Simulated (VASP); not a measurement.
# Zn2SnGeP4 (P1) in VASP: single point with PBEsol

Aim: the single point of Zn2SnGeP4 with PBEsol.

All numbers are computed with VASP 6.6.1; they aren't measurements. Logs are shortened: lines on timing, memory, paths and dates and some standing lists are left out, and cuts for length are marked.

## Step 1: The cell of the first run

The typed cell holds 32 atoms: a = 11.022 Å, b = 5.511 Å, c = 10.960 Å, α = 90.00°, β = 90.00°, γ = 90.00°.

## Step 2: Single point, PBEsol, collinear spin

Input file INCAR:

```
  PREC = Accurate
  ENCUT = 500
  EDIFF = 1E-6
  ISMEAR = -1
  SIGMA = 0.05
  LREAL = Auto
  LASPH = True
  NELM = 200
  ALGO = Normal
  ISIF = 2
  LWAVE = False
  LCHARG = False
  ISPIN = 2
  MAGMOM = 0.031 0.031 0.031 0.031 0.031 0.031 0.031 0.031 0.031 0.031 0.031 0.031 0.031 0.031 0.031 0.031 0.031 0.031 0.031 0.031 0.031 0.031 0.031 0.031 0.031 0.031 0.031 0.031 0.031 0.031 0.031 0.031
  LORBIT = 11
  GGA = PS
  NBANDS = 170
  ISYM = 0
  GGA_COMPAT = False
```

Input file KPOINTS:

```
Automatic mesh
0
Gamma
  1 1 1
  0.25 0.25 0.25
```

Input file POSCAR:

```
Zn2SnGeP4
1.0
   11.0223120000     -0.0001540000     -0.0000390000
   -0.0000770000      5.5111560000     -0.0000200000
   -0.0000390000     -0.0000390000     10.9603980000
Zn Sn Ge P
8 4 4 16
Direct
    0.0066040000      0.0035290000      0.0018680000
    0.4944670000      0.9770400000      0.9864180000
    0.9963450000      0.5057910000      0.2591330000
    0.5007000000      0.5300650000      0.2421660000
    0.2425150000      0.0051870000      0.7627840000
    0.7525230000      0.9712800000      0.7546200000
    0.2484750000      0.4861780000      0.4911690000
    0.7506590000      0.4921490000      0.4979300000
    0.0039020000      0.0105030000      0.5012760000
    0.7629950000      0.5039500000      0.0058460000
    0.9936570000      0.4888280000      0.7433160000
    0.4948330000      0.5149760000      0.7467050000
    0.5014220000      0.9959470000      0.4984880000
    0.2474420000      0.9946710000      0.2544280000
    0.7449150000      0.9913700000      0.2521180000
    0.2358240000      0.5032390000      0.0040870000
    0.1125600000      0.2498880000      0.1264210000
    0.6301660000      0.2544800000      0.1200170000
    0.1291400000      0.2511320000      0.6248520000
    0.6251190000      0.2542210000      0.6250120000
    0.3853860000      0.7411620000      0.1227390000
    0.8806640000      0.7524320000      0.1193640000
    0.3692730000      0.2526340000      0.3567780000
    0.8830580000      0.2636810000      0.3713780000
    0.1320410000      0.7545460000      0.3676060000
    0.6277790000      0.7348320000      0.3700230000
    0.1239310000      0.7501620000      0.8881910000
    0.6208740000      0.7810630000      0.8766060000
    0.3759740000      0.7507890000      0.6205450000
    0.8674970000      0.7418660000      0.6234730000
    0.3789740000      0.2188340000      0.8767590000
    0.8752870000      0.2409920000      0.8749220000
```

Potentials or basis: VASP PAW PBE potentials, release 64 (Zn, Sn_d, Ge_d, P).

Run with:

```sh
$ cat potpaw_PBE.64/Zn/POTCAR potpaw_PBE.64/Sn_d/POTCAR potpaw_PBE.64/Ge_d/POTCAR potpaw_PBE.64/P/POTCAR > POTCAR
$ mpirun -np 1 vasp_std > vasp.out
```

OUTCAR:

```text
PREC = Accurate
   ENCUT = 500
   EDIFF = 1E-6
   ISMEAR = -1
   LREAL = Auto
   LASPH = True
   NELM = 200
   ISIF = 2
   ISPIN = 2
   LORBIT = 11
   GGA = PS
   ISYM = 0

 ion  position               nearest neighbor table
   1  0.007  0.004  0.002-  17 2.25  27 2.27  22 2.35  32 2.40
   2  0.494  0.977  0.986-  28 2.13  31 2.20  21 2.32  18 2.59
   3  0.996  0.506  0.259-  24 2.20  25 2.35  17 2.40  22 2.41
   4  0.501  0.530  0.242-  21 2.16  26 2.28  23 2.45  18 2.48
   5  0.243  0.005  0.763-  31 2.28  27 2.36  19 2.38  29 2.56
   6  0.753  0.971  0.755-  28 2.23  30 2.30  32 2.40  20 2.53
   7  0.248  0.486  0.491-  19 2.36  23 2.37  25 2.38  29 2.47
   8  0.751  0.492  0.498-  30 2.33  20 2.36  26 2.36  24 2.37
   9  0.004  0.011  0.501-  19 2.34  24 2.40  25 2.48  30 2.50  11 3.74
  10  0.763  0.504  0.006-  22 2.26  18 2.37  32 2.39  28 2.61
  11  0.994  0.489  0.743-  30 2.37  19 2.37  32 2.38  27 2.58   9 3.74
  12  0.495  0.515  0.747-  29 2.31  20 2.43  28 2.47  31 2.52
  13  0.501  0.996  0.498-  29 2.35  20 2.41  26 2.45  23 2.56
  14  0.247  0.995  0.254-  25 2.22  23 2.25  17 2.48  21 2.52
  15  0.745  0.991  0.252-  26 2.31  18 2.41  22 2.47  24 2.51
  16  0.236  0.503  0.004-  27 2.23  17 2.37  21 2.48  31 2.63
  17  0.113  0.250  0.126-   1 2.25  16 2.37   3 2.40  14 2.48
[... 13 lines left out ...]
  31  0.379  0.219  0.877-   2 2.20   5 2.28  12 2.52  16 2.63
  32  0.875  0.241  0.875-  11 2.38  10 2.39   1 2.40   6 2.40

IMPORTANT INFORMATION: All symmetrisations will be switched off!
NOSYMM: (Re-)initialisation of all symmetry stuff for point group C_1.

----------------------------------------------------------------------------------------

                                     Primitive cell

  volume of cell :     665.7968

  direct lattice vectors                    reciprocal lattice vectors
    11.022312000 -0.000154000 -0.000039000     0.090725068  0.000001268  0.000000323
    -0.000077000  5.511156000 -0.000020000     0.000002535  0.181450135  0.000000646
    -0.000039000 -0.000039000 10.960398000     0.000000323  0.000000331  0.091237563

  length of vectors
    11.022312001  5.511156001 10.960398000     0.090725068  0.181450135  0.091237563

  position of ions in fractional coordinates (direct lattice)
     0.006604000  0.003529000  0.001868000
     0.494467000  0.977040000  0.986418000
     0.996345000  0.505791000  0.259133000
     0.500700000  0.530065000  0.242166000
     0.242515000  0.005187000  0.762784000
     0.752523000  0.971280000  0.754620000
[... 24 lines left out ...]
     0.378974000  0.218834000  0.876759000
     0.875287000  0.240992000  0.874922000

  ion indices of the primitive-cell ions
   primitive index   ion index
                 1           1
                 2           2
[... 123 lines left out ...]
  ---------------------------------------------------
  free energy    TOTEN  =      -144.20971963 eV

  energy without entropy =     -144.20971937  energy(sigma->0) =     -144.20971950

 E-fermi :   5.1273     XC(G=0):  -9.9747

 val. band max:        4.3304729457   @ k =  -0.2500  -0.2500   0.2500
 cond. band min:       5.9470123448   @ k =  -0.2500  -0.2500   0.2500
 fundamental gap:      1.6165393990
 Fermi energy:         5.1273403900

 spin component 1

 k-point     1 :       0.2500    0.2500    0.2500
  band No.  band energies     occupation
      1     -20.1879      1.00000
      2     -20.1854      1.00000
      3     -20.1792      1.00000
      4     -20.1571      1.00000
      5     -20.1562      1.00000
      6     -20.1475      1.00000
[... 307 lines left out ...]
    155       7.2078      0.00000
    156       7.3445      0.00000
 Fermi energy:         5.1273403900

 spin component 2

 k-point     1 :       0.2500    0.2500    0.2500
  band No.  band energies     occupation
      1     -20.1879      1.00000
      2     -20.1854      1.00000
      3     -20.1792      1.00000
      4     -20.1571      1.00000
      5     -20.1562      1.00000
      6     -20.1475      1.00000
[... 307 lines left out ...]
    155       7.2078      0.00000
    156       7.3445      0.00000
 [bands above 156 left out]

------------------------ aborting loop because EDIFF is reached ----------------------------------------

  FORCE on cell =-STRESS in cart. coord.  units (eV):
  Direction    XX          YY          ZZ          XY          YZ          ZX
  --------------------------------------------------------------------------------------
  -------------------------------------------------------------------------------------
  Total       11.6664840     10.8827439     11.5445112      0.9255523     -1.9598740      0.5402078
  in kB       28.0742940     26.1882974     27.7807780      2.2272544     -4.7162520      1.2999592
  external PRESSURE =      27.3477898 kB  Pullay stress =       0.0000000 kB

 VOLUME and BASIS-vectors are now :
 -----------------------------------------------------------------------------
  energy-cutoff  :      500.00
  volume of cell :      665.80
      direct lattice vectors                 reciprocal lattice vectors
    11.022312000 -0.000154000 -0.000039000     0.090725068  0.000001268  0.000000323
    -0.000077000  5.511156000 -0.000020000     0.000002535  0.181450135  0.000000646
    -0.000039000 -0.000039000 10.960398000     0.000000323  0.000000331  0.091237563

 POSITION                                       TOTAL-FORCE (eV/Angst)
 -----------------------------------------------------------------------------------
      0.07279      0.01945      0.02047        -0.677990      0.074482     -0.096348
      5.45006      5.38451     10.81150        -0.127452      0.945057      1.919820
     10.98198      2.78733      2.84015         0.631647      0.599957     -1.100072
      5.51882      2.92118      2.65421         0.592271     -1.675200      0.414331
      2.67305      0.02852      8.36041         0.262975     -0.412595     -0.592818
      8.29444      5.35273      8.27089        -0.081226      1.163113     -0.436893
[... 24 lines left out ...]
      4.17712      1.20594      9.60961        -1.562177      1.906015      0.181587
      9.64763      1.32798      9.58945         0.023342     -1.811622     -0.220496
 -----------------------------------------------------------------------------------
    total drift:                               -0.012652     -0.028854      0.012404

  FREE ENERGIE OF THE ION-ELECTRON SYSTEM (eV)
  ---------------------------------------------------
  free  energy   TOTEN  =      -144.2097196324 eV

  energy  without entropy=     -144.2097193717  energy(sigma->0) =     -144.20971950

 total charge

# of ion       s       p       d       tot
------------------------------------------
    1        0.605   0.614   9.751  10.970
    2        0.629   0.652   9.756  11.036
    3        0.599   0.593   9.748  10.940
    4        0.608   0.599   9.748  10.954
    5        0.583   0.532   9.748  10.863
    6        0.595   0.567   9.750  10.912
[... 24 lines left out ...]
   31        1.038   1.462   0.000   2.500
   32        1.030   1.522   0.000   2.552
--------------------------------------------------
tot         30.220  38.474 158.636 227.331

 magnetization (x)

# of ion       s       p       d       tot
------------------------------------------
    1        0.000   0.000  -0.000  -0.000
    2       -0.000   0.000  -0.000  -0.000
    3        0.000   0.000  -0.000   0.000
    4       -0.000   0.000  -0.000  -0.000
    5        0.000   0.000   0.000   0.000
    6        0.000   0.000   0.000   0.000
[... 24 lines left out ...]
   31       -0.000  -0.000   0.000  -0.000
   32       -0.000  -0.000   0.000  -0.000
--------------------------------------------------
tot         -0.000  -0.000  -0.000  -0.000
```

stdout:

```text
POSCAR found type information on POSCAR ZnSnGeP
 POSCAR found :  4 types and      32 ions
 scaLAPACK will be used
 -----------------------------------------------------------------------------
|                                                                             |
|                                                                             |
|     You enforced a specific xc type in the INCAR file but a different       |
|     I HOPE YOU KNOW WHAT YOU ARE DOING!                                     |
|                                                                             |
 -----------------------------------------------------------------------------

 LDA part: xc-table for (Slater+PW92), standard interpolation
 POSCAR, INCAR and KPOINTS ok, starting setup
 FFT: planning ... GRIDC
 FFT: planning ... GRID_SOFT
 FFT: planning ... GRID
 WAVECAR not read
 entering main loop
```

Wall time 10 min (1 thread of Intel Xeon Platinum 8488C (Sapphire Rapids), shared host); peak memory 0.92 GiB.

What came out:

* Free energy: -144.2097 eV
* Pressure: 2.7 GPa
* Largest force: 3.699 eV/Å
* Band gap on the k mesh: 1.62 eV
* Net moment: 0.00 μB per cell
* Valence electrons inside the program's atomic spheres: Zn 10.97, 11.04, 10.94, 10.95, 10.86, 10.91, 10.85, 10.90; Sn 12.54, 12.63, 12.57, 12.55; Ge 12.28, 12.40, 12.30, 12.33; P 2.49, 2.50, 2.56, 2.54, 2.48, 2.52, 2.53, 2.55 (each value once)

Forces on the atoms (eV/Å):
```
Zn  -0.678  0.074 -0.096
Zn  -0.127  0.945  1.920
Zn   0.632  0.600 -1.100
Zn   0.592 -1.675  0.414
Zn   0.263 -0.413 -0.593
Zn  -0.081  1.163 -0.437
Zn   0.446  0.325  0.069
Zn  -0.148 -0.235 -0.148
Sn  -0.539 -1.234 -0.398
Sn  -1.988 -0.232 -1.749
Sn   0.877  0.783  1.157
Sn   0.730 -1.259  1.411
Ge  -0.091  0.561 -0.508
Ge   0.614  0.379 -2.102
Ge   0.873  0.828 -0.750
Ge   1.969 -1.251  0.584
P    1.059  0.285  0.746
P   -1.457 -1.377  1.260
P    2.034  0.097  0.398
P    0.768 -1.268 -0.759
P   -2.446  0.908 -0.676
P    1.459  2.124  2.654
P    1.146  0.042  1.328
P   -2.159 -0.505 -0.238
P   -0.434 -1.208  0.599
P   -0.179  0.590  0.858
P   -0.207  0.243 -1.318
P    1.368 -1.588 -0.282
P   -2.078  1.416 -1.459
P   -0.678  0.785 -0.745
P   -1.562  1.906  0.182
P    0.023 -1.812 -0.220
```

Caveat: the k points lie up to 1.14 Å⁻¹ apart; the PAW data sets were made with another functional, which shifts forces and pressure a little; spin-orbit coupling is left out, which moves the levels of the heavy elements; a shifted mesh leaves out Γ, where band edges can lie. A k mesh can miss the band edges.
